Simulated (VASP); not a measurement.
OSZICAR of a VASP run on Ir₁₆Mo₃S₆:

**OSZICAR**
```
       N       E                     dE             d eps       ncg     rms          rms(c)
DAV:   1    -0.200417489298E+03   -0.20042E+03   -0.37397E-01  2320   0.333E+00    0.389E+00
DAV:   2    -0.250395455773E+03   -0.49978E+02   -0.67782E+01  2298   0.560E+01    0.546E+01
DAV:   3    -0.199610512915E+03    0.50785E+02   -0.77006E+01  2214   0.452E+01    0.593E+00
DAV:   4    -0.200128464274E+03   -0.51795E+00   -0.79819E+00  1880   0.990E+00    0.199E+00
DAV:   5    -0.200234918404E+03   -0.10645E+00   -0.16395E+00  1848   0.385E+00    0.110E+00
DAV:   6    -0.200246309067E+03   -0.11391E-01   -0.20150E-01  1784   0.207E+00    0.804E-01
DAV:   7    -0.200242665396E+03    0.36437E-02   -0.27335E-02  1768   0.102E+00    0.537E-01
DAV:   8    -0.200241839309E+03    0.82609E-03   -0.36551E-03  1656   0.249E-01    0.512E-01
DAV:   9    -0.200241160180E+03    0.67913E-03   -0.76437E-04  2008   0.127E-01    0.467E-01
DAV:  10    -0.200240100930E+03    0.10592E-02   -0.33518E-03  1976   0.292E-01    0.253E-01
DAV:  11    -0.200239748499E+03    0.35243E-03   -0.37369E-03  1896   0.301E-01    0.120E-01
DAV:  12    -0.200239704356E+03    0.44143E-04   -0.90436E-04  1832   0.174E-01    0.614E-02
DAV:  13    -0.200239745733E+03   -0.41377E-04   -0.86239E-05  1880   0.379E-02    0.645E-02
DAV:  14    -0.200239730769E+03    0.14964E-04   -0.29968E-05  1824   0.316E-02    0.577E-02
DAV:  15    -0.200239685192E+03    0.45577E-04   -0.46674E-05  2016   0.390E-02    0.364E-02
DAV:  16    -0.200239674552E+03    0.10640E-04   -0.16199E-05  1792   0.192E-02    0.255E-02
DAV:  17    -0.200239673269E+03    0.12829E-05   -0.54936E-06  1352   0.104E-02    0.211E-02
DAV:  18    -0.200239668128E+03    0.51407E-05   -0.29594E-06  1072   0.930E-03    0.160E-02
DAV:  19    -0.200239664462E+03    0.36664E-05   -0.54822E-06  1264   0.102E-02    0.102E-02
DAV:  20    -0.200239663693E+03    0.76909E-06   -0.36540E-06  1104   0.675E-03
   1 F= -.21376858E+03 E0= -.21377052E+03  d E =0.579453E-02
```

Problem. Which electronic solver shows in the log?

Solution. It is blocked Davidson (ALGO = Normal, or the opening steps of other solvers). The INCAR had ALGO = Normal.

Problem. Can the final energy be trusted as converged?

Solution. The run converged. It stopped with EDIFF = 1E-6, NELM = 100 (PBE GGA with D3 dispersion (Becke-Johnson damping), plane waves, VASP's PBE PAW potentials (set 64)).

The cell is a stack of two materials on one in-plane lattice.
